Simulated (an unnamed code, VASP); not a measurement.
# BHNCl (H-BN-Cl chair monolayer): VASP beside the unnamed code

One calculation is typed for both programs; each brings its own data sets and cutoff. How far apart do they land? The structure shown is the end of the unnamed-code relaxation below.

Program: the unnamed code. Level of theory: plane waves, with VASP 6.6.1 beside it; single point at r2SCAN with D4. Results are calculated unless marked as measured.

**1. The structure**

The cell holds 4 atoms: 1 Cl, 1 N, 1 B and 1 H. Its edges and angles: a = 2.799 Å, b = 2.799 Å, c = 37.797 Å, α = 90.0°, β = 90.0°, γ = 120.0°. Vacuum lies along c.

Structure file:

```
Cl N B H
1.0
     2.79891    0.00000    0.00000
    -1.39946    2.42393    0.00000
     0.00000    0.00000   37.79667
Cl N B H
1 1 1 1
Direct
  0.66667 0.33333 0.45414
  0.66667 0.33333 0.50148
  0.33333 0.66667 0.51406
  0.33333 0.66667 0.54567
```

**2. The unnamed code: relaxation, r2SCAN with D4**

The unnamed code runs on its default PAW (the set named soft_2) files.

This run makes the geometry at which the two programs are then compared.

input.yaml

```yaml
crystal:
  lattice:
    - [2.5575, 0.0, 0.0]
    - [-1.27875, 2.2148599702, 0.0]
    - [0.0, 0.0, 37.7966666655]
  atoms:
    - { symbol: Cl, position: [0.6666666667, 0.3333333333, 0.4550665844] }
    - { symbol: "N", position: [0.6666666667, 0.3333333333, 0.5008378164] }
    - { symbol: B, position: [0.3333333333, 0.6666666667, 0.5145074522] }
    - { symbol: H, position: [0.3333333333, 0.6666666667, 0.5449334156] }
  periodic: [true, true, false]
kpoints:
  mp_grid: { grid: [12, 12, 1] }
hamiltonian:
  xc: r2scan
  dispersion: d4
scf:
  occupations: { method: fermi_dirac, width: 0.05 }
  convergence: { dr2_threshold: 1.0e-09 }
relax:
  f_tol: 0.004
  max_steps: 90
  cell: {}
output:
  write_potential: true
  write_density: true
  volumetric_format: npy
```

Command:

```bash
dft run input.yaml --threads 4 --pin off --max-ram 6144MiB --backend cpu --events-out ev --progress --plain --runs-dir out
```

Numbers of over 12 decimals in the logs are rounded to 6 here.

The program printed:

```text
Warning: relax.cell: scf.convergence.dr2_threshold = 1e-9 eV is looser than the 2.22877633918e-10 eV advised for a relaxation that steers and ends on the stress (1e-10 eV for each atom of the cell: 4, times the square of relax.cell.stress_2d_tol = 0.05 N/m over 13.4 Å (the atoms' height at the walk's start and 5 Å past either face), 3.732e-2 GPa, over a crystal's default 0.05). What an SCF threshold leaves in a stress goes as its square root, and in the free energy as the threshold itself, and one threshold admits the most on a small cell: [figures from the program's tests cut] Set scf.convergence.dr2_threshold to 2.22877633918e-10 eV or tighter. [rest of the remark cut]
Engine: dft, aarch64-unknown-linux-gnu
Pseudopotentials: kind: paw
Pseudopotential: Cl, paw, valence charge 7, recommended cutoff 500 eV (meta_gga), Cl.paw
Pseudopotential: N, paw, valence charge 5, recommended cutoff 500 eV (meta_gga), N.paw
Pseudopotential: B, paw, valence charge 3, recommended cutoff 500 eV (meta_gga), B.paw
Pseudopotential: H, paw, valence charge 1, recommended cutoff 500 eV (meta_gga), H.paw
Functional definition: r2SCAN
  parameter k0 = 0.174
  parameter k1 = 0.065
  parameter a1 = 4.9479
  exchange = r2scan_x(k0 = k0, k1 = k1, a1 = a1)
  correlation = r2scan_c
Crystal: 4 atoms, lattice volume = 214.099 Å³
Basis set: ecut = 500 eV, 5513 PW (Γ), exchange–correlation on 80×80×1152 points (64 copies of the dense FFT grid, shifted against one another)
Bands: 12, of which v1, the nominal top of the filled ones, is band 8 counted from 1 (7 counted from 0)
Symmetry: 6 space group operations
Space group: P3m1 (ITA 156), of the structure as read, at distance tolerance 6.0e-5 Å
k-points: 19 of 144 (time reversal used)
Non-local potential: Cl, projectors of the file, l = 0: 2, l = 1: 2, l = 2: 2
Non-local potential: N, projectors of the file, l = 0: 2, l = 1: 2, l = 2: 1
Non-local potential: B, projectors of the file, l = 0: 2, l = 1: 2, l = 2: 1
Non-local potential: H, projectors of the file, l = 0: 2, l = 1: 1
PAW form: soft (Blöchl's): semilocal exchange-correlation on the pseudo side does not see the compensation charge
PAW frozen core: Cl, regenerated for the run's functional (the file was generated under x = pbe(κ = 0.804, μ = 0.219515), c = pbe(β = 0.066725))
PAW frozen core: N, regenerated for the run's functional (the file was generated under x = pbe(κ = 0.804, μ = 0.219515), c = pbe(β = 0.066725))
PAW frozen core: B, regenerated for the run's functional (the file was generated under x = pbe(κ = 0.804, μ = 0.219515), c = pbe(β = 0.066725))
PAW one-centre angular grid: Cl, 302 points (default); XC on 160 Gauss nodes
PAW one-centre angular grid: N, 302 points (default); XC on 160 Gauss nodes
PAW one-centre angular grid: B, 302 points (default); XC on 160 Gauss nodes
PAW one-centre angular grid: H, 302 points (default); XC on 160 Gauss nodes
Initial density: superposition of atomic densities (neutral atoms: chi_scale 0, normalization atom), corrected by the library's trained network
Initial wavefunctions: pseudopotential atomic-orbital guess
Functional: x = r2scan, c = r2scan; τ floored in thin density (d = 2e-4 eV/Å³)
SCF iter   1: F=—  HF=-1639.782643 eV  |F-HF|=—  |Δ(HF+E_count)|=         —  Δρ=9.75e-3  dr2=3.68e-1  dr2_τ=3.24e-1  ethr=1.77e-3  ⟨swp⟩=13.3  Hψ=2590  notcnv=0
preconditioner: auto → LDOS  [metal: Δε(μ)=0.028 eV  Ē_g=14.052 eV  σ=0.050 eV  W_gap=0.14  n_scr=20 (ndim 8)  ℏωp=9.8 eV  f_vac=0.807  D(μ)=1.01/eV (n_scr^D=10)  β→1.0]
SCF iter   2: F=—  HF=-1639.754129 eV  |F-HF|=—  |Δ(HF+E_count)|=   2.85e-2  Δρ=3.97e-3  dr2=4.93e-2  dr2_τ=2.08e-3  ethr=1.77e-3  ⟨swp⟩=4.6  Hψ=723  notcnv=0
SCF iter   3: F=—  HF=-1639.765586 eV  |F-HF|=—  |Δ(HF+E_count)|=   1.15e-2  Δρ=2.34e-3  dr2=4.37e-2  dr2_τ=8.67e-4  ethr=3.08e-4  ⟨swp⟩=4.9  Hψ=683  notcnv=0
SCF iter   4: F=—  HF=-1639.758212 eV  |F-HF|=—  |Δ(HF+E_count)|=   7.37e-3  Δρ=6.50e-4  dr2=5.18e-3  dr2_τ=4.91e-5  ethr=2.73e-4  ⟨swp⟩=5.4  Hψ=523  notcnv=0  defer=1
SCF iter   5: F=—  HF=-1639.757990 eV  |F-HF|=—  |Δ(HF+E_count)|=   2.21e-4  Δρ=4.07e-4  dr2=1.70e-3  dr2_τ=4.72e-5  ethr=3.24e-5  ⟨swp⟩=5.2  Hψ=656  notcnv=0
SCF iter   6: F=—  HF=-1639.758105 eV  |F-HF|=—  |Δ(HF+E_count)|=   1.14e-4  Δρ=2.74e-4  dr2=3.74e-4  dr2_τ=8.54e-6  ethr=1.06e-5  ⟨swp⟩=4.3  Hψ=533  notcnv=0
[...]
SCF iter   4: F=—  HF=-1640.627669 eV  |F-HF|=—  |Δ(HF+E_count)|=   4.35e-5  Δρ=5.35e-6  dr2=5.01e-8  dr2_τ=3.47e-9  ethr=8.03e-9  ⟨swp⟩=2.6  Hψ=362  notcnv=0
SCF iter   5: F=—  HF=-1640.627669 eV  |F-HF|=—  |Δ(HF+E_count)|=   1.81e-8  Δρ=1.44e-6  dr2=4.73e-9  dr2_τ=5.77e-10  ethr=3.13e-10  ⟨swp⟩=2.7  Hψ=435  notcnv=0
SCF iter   6: F=-1640.627669 eV  HF=-1640.627669 eV  |F-HF|=4.89e-10  |Δ(HF+E_count)|=  6.93e-10  Δρ=7.16e-7  dr2=5.62e-10  dr2_τ=5.59e-11  ethr=6.25e-12  ⟨swp⟩=10.9  Hψ=1669  notcnv=0
SCF 10 converged in 6 iterations: F = -1640.627669 eV  dr2 = 5.62e-10
relax step  10: F+E_penalty+E_count = -1640.62766892 eV  Δ(F+E_penalty+E_count) = -1.962e-5 eV  max|allowed force component| = 1.436e-4 eV/Å  Δτ_max = 0.0001 Å  P = +0.007 N/m  Ω = 256.427 Å³  energy of the carried Pulay correction = -8.503e-6 eV  fix = [c, alpha, beta]  reactions: c +0.000 N/m  (6 SCF iters, accepted)
iter 1 solved again at ethr=8.22e-7 eV; its pass at ethr=3.10e-3 eV (dr2=1.31e-4 eV) is discarded
SCF iter   1: F=—  HF=-1640.627613 eV  |F-HF|=—  |Δ(HF+E_count)|=         —  Δρ=4.06e-6  dr2=4.49e-9  dr2_τ=1.02e-9  ethr=8.22e-7  ⟨swp⟩=4.5  Hψ=3119  notcnv=0
eigensolver tolerance schedule: the retry pair's looser diagonalisation over-reported the residual by 29264.86 of it (diagonalisation noise at an unbounded share of the residual, at the tolerance the schedule requests for it); recorded, not acted on — ethr = c·dr2/N_el stays at c = 1.0e-1
preconditioner: auto → Resta (q_TF=auto, 1.718 Å⁻¹)  ε∞=1.4  [insulator: Δε(μ)=0.847 eV  Ē_g=13.913 eV  σ=0.050 eV  W_gap=1.00  n_scr=20 (ndim 8)  ℏωp=9.2 eV  f_vac=0.822  D(μ)=0.00/eV (n_scr^D=0)  ε∞_Penn≈1.4  vacuum switching on, ρ_ref=1.4e-2 e/Å³]
SCF iter   2: F=—  HF=-1640.627671 eV  |F-HF|=—  |Δ(HF+E_count)|=   5.79e-5  Δρ=2.08e-6  dr2=4.49e-9  dr2_τ=2.13e-9  ethr=2.81e-11  ⟨swp⟩=6.1  Hψ=931  notcnv=0
iter 3 met the thresholds in force, and the SCF goes on: an eigenvalue changes by 7.68 meV, over its tolerance of 1.08 meV (output.eigenvalues, Limitations)
SCF iter   3: F=-1640.627677 eV  HF=-1640.627672 eV  |F-HF|=4.70e-6  |Δ(HF+E_count)|=   1.72e-6  Δρ=1.55e-6  dr2=6.05e-10  dr2_τ=7.03e-10  ethr=6.25e-12  ⟨swp⟩=14.4  Hψ=2213  notcnv=0
iter 4 met the thresholds in force, and the SCF goes on: an eigenvalue changes by 5.77 meV, over its tolerance of 1.06 meV (output.eigenvalues, Limitations)
SCF iter   4: F=-1640.627677 eV  HF=-1640.627674 eV  |F-HF|=2.57e-6  |Δ(HF+E_count)|=   2.14e-6  Δρ=9.72e-7  dr2=2.20e-10  dr2_τ=2.43e-10  ethr=3.78e-12  ⟨swp⟩=10.8  Hψ=1930  notcnv=0
Mixer restart at iter 4: flushing history
SCF iter   5: F=-1640.627677 eV  HF=-1640.627677 eV  |F-HF|=2.11e-9  |Δ(HF+E_count)|=   2.58e-6  Δρ=3.93e-7  dr2=2.38e-9  dr2_τ=2.94e-11  ethr=1.38e-12  ⟨swp⟩=3.7  Hψ=519  notcnv=0  κ⁻¹=1.0e0(r=1)
SCF iter   6: F=-1640.627677 eV  HF=-1640.627677 eV  |F-HF|=1.85e-10  |Δ(HF+E_count)|=  2.69e-10  Δρ=1.50e-7  dr2=3.05e-10  dr2_τ=3.72e-12  ethr=1.38e-12  ⟨swp⟩=11.1  Hψ=1840  notcnv=0
SCF 11 converged in 6 iterations: F = -1640.627677 eV  dr2 = 3.05e-10
relax step  11: F+E_penalty+E_count = -1640.62767708 eV  Δ(F+E_penalty+E_count) = -8.161e-6 eV  max|allowed force component| = 1.442e-4 eV/Å  Δτ_max = 0.0000 Å  P = +0.007 N/m  Ω = 256.427 Å³  fix = [c, alpha, beta]  reactions: c +0.000 N/m  stress off target by 6.73e-3 N/m on what of the cell is left free  SCF on the basis re-selected at this cell (its energy is not comparable with the rows above)  (6 SCF iters)
basis re-selected at this cell: Δ(F+E_penalty+E_count) = -8.161e-6 eV, ΔP = -0.000 N/m vs the last step (what re-selecting the basis moved, of the pressure what is left beyond the Pulay correction that the steps carried, after the strain that the cell walked since its last selection, with what the two solves' SCF thresholds leave and, on support functions, any second-order correction that the steps lacked; it is no m [...]
WARN: The output density's exchange-correlation potential varies sharply where the density is thin. Do not read a vacuum level from v_tot or v_xc, or from such a field of the output density. On a cell that repeats whose density bears no net charge and no dipole along the vacuum's axis use v_es (v_loc + v_h of the components); under efield.dipole_correction with no amplitude use v_es + v_field, which holds any externa [...]
SCF converged after 6 iterations
an eigenvalue changed by more than its tolerance at an iteration that met the thresholds in force, so the SCF went on 2 times, its first undamped step at iteration 4: the last check found none over its tolerance
Free energy (F): -1640.627677 eV
Harris-Foulkes:  -1640.627677 eV  (|F-HF|=1.85e-10)
Internal energy: -1640.627671 eV  (E = F + TS)
E sigma→0 (E₀):  -1640.627674 eV
Entropy (-TS):   -0.000006 eV (-0.001 meV/atom)
Fermi energy:    -3.436480 eV
--- Per-component energies (eV) ---
  E_band       = -208.319674
  E_kinetic    = 353.520994
  E_local      = -27904.616881  (includes V_loc(G=0)·N_el)
  E_nonlocal   = 85.990578
  E_hartree    = 13765.740668
  E_xc         = -203.136800
  E_vxc        = -271.899781  (∫ρ·V_xc dr)
  E_paw        = -875.071770  (= ΣΔE_a)
  E_vpaw       = -17.330220  (= ΣTr[D̂ρ^β])
  E_aug_tail   = -0.000441  (compensation charges beyond the density's cutoff)
  E_vtau       = 14.534883  (kinetic-family band-sum trace: ∫τ·v_τ [+ j·A + Jᵃ·Aᵃ] dr)
  E_ewald      = 13137.315164
  E_disp       = -0.184770  (pairwise vdW)
  E_core_change = -0.184413  (= ΣΔE_core)
  E_smearing   = -0.000006  (= −TS)
  E_closure    = -0.000000  (closes the sum)
  Σ components = -1640.627677   (vs F -1640.627677, Δ=0.00e0)
--- Forces (eV/Å), atoms counted from 1 ---
  atom   1  Cl     0.00000000    -0.00000000     0.00005174
  atom   2  N      0.00000000    -0.00000000    -0.00003466
  atom   3  B     -0.00000000    -0.00000000     0.00011450
  atom   4  H      0.00000000     0.00000000    -0.00014841
  max |Σ_I F_I| component: 1.68e-5 eV/Å
--- 2D stress c σ (N/m, compression-positive) ---
        0.006729      -0.000000      -0.000000
       -0.000000       0.006729      -0.000000
       -0.000000      -0.000000       0.000000
  P = ½ c Tr σ = 0.0067 N/m
--- Band table (eV; the first three rows and the last of 19) ---
  k-point 0: bands = [... 4 lower, -8.7363, -8.7363, -3.8703, -3.8703, -3.0237, -0.2259, -0.1726, 0.1575]
  k-point 1: bands = [... 4 lower, -9.1255, -8.8963, -4.4674, -4.0059, -2.9029, -0.0492, 0.2664, 0.3329]
  k-point 2: bands = [... 4 lower, -9.2988, -9.1307, -5.7784, -4.3525, -2.7047, 0.4746, 0.7226, 0.8596]
  k-point 18: bands = [... 4 lower, -11.1635, -9.9469, -9.0735, -7.8853, -1.7815, 2.0210, 4.2765, 5.2289]
  the weakly bound empty levels are not read free of the cell's end (no_gap_told)
--- Relaxed structure (9 steps of the walk, 8 accepted, 2 SCFs on fresh bases) ---
  F+E_penalty+E_count = -1640.62767708 eV   max|allowed force component| = 1.442e-4 eV/Å   (the final SCF, on the basis selected at the relaxed cell)
  cell:  # Å, volume = 256.4266 Å³
    - [2.798913, 0, 0]
    - [-1.399457, 2.423930, 0]
    - [0, 0, 37.7966666655]
  atoms:
    - { symbol: Cl, position: [0.666667, 0.333333, 0.454137] }
    - { symbol: N, position: [0.666667, 0.333333, 0.501476] }
    - { symbol: B, position: [0.333333, 0.666667, 0.514060] }
    - { symbol: H, position: [0.333333, 0.666667, 0.545673] }
```

Run time: 49 s. Hardware: 4 threads of Arm Neoverse V2, shared host; peak memory 1.1 GiB.

In the SCF lines HF is the Harris–Foulkes energy and dr2 the Hartree energy of the density residual, in eV; the loop may stop once dr2 is under the threshold and the program's other checks hold. Hψ counts applications of the Hamiltonian.

(Continued in part 2 of 2.)

[Lines on the potential files, build, host, timing and source positions are cut from VASP's logs without a mark.]

[Logs are printed without paths, hosts, clocks, repeated set-up lines and the standing remarks that a program may print on its own settings, such as how far it seeks lower states.]

[Hosts, paths, dates, database ids (printed as entryN), source tags and the programs' standing remarks are cut or masked in the printed files.]
